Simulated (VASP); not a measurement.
A convergence study with VASP on W (bcc): one setting is varied, all else stays as given below, so the limit is that of these other settings.

```
CELL_PARAMETERS angstrom
     -1.58000     1.58000     1.58000
      1.58000    -1.58000     1.58000
      1.58000     1.58000    -1.58000
ATOMIC_POSITIONS crystal
  W  0.00000 0.00000 0.00000
```

Method: PBE GGA, VASP's PBE PAW potentials (set 64) (plane waves; VASP 6.6.1). The tightest run used: 550 eV cut-off, 26×26×26 Γ-centred mesh, tetrahedra with Blöchl corrections, potentials W_sv.

| setting | E (eV/atom) | pressure (GPa) | irreducible k-points |
|---|---|---|---|
| 3×3×3 mesh | -12.5758 | 16.02 | 4 |
| 4×4×4 mesh | -12.8092 | 10.99 | 8 |
| 5×5×5 mesh | -12.9614 | 8.39 | 10 |
| 6×6×6 mesh | -12.9337 | 8.42 | 16 |
| 7×7×7 mesh | -12.9087 | 9.22 | 20 |
| 8×8×8 mesh | -12.9418 | 8.58 | 29 |
| 9×9×9 mesh | -12.9445 | 8.53 | 35 |
| 10×10×10 mesh | -12.9389 | 8.45 | 47 |
| 11×11×11 mesh | -12.9414 | 8.42 | 56 |
| 12×12×12 mesh | -12.9457 | 8.26 | 72 |
| 13×13×13 mesh | -12.9456 | 8.15 | 84 |
| 14×14×14 mesh | -12.9429 | 8.21 | 104 |

Problem. These are the cheaper rows. Estimate the results at 26×26×26 mesh, and how far the last row shown lies from them.

Solution. 
```tsv
quantity	tightest run	last row shown is off by
E (eV/atom)	-12.9457	0.0028
pressure (GPa)	7.85	0.35
```

The compound is W in the bcc structure. The cell was not relaxed at this level.
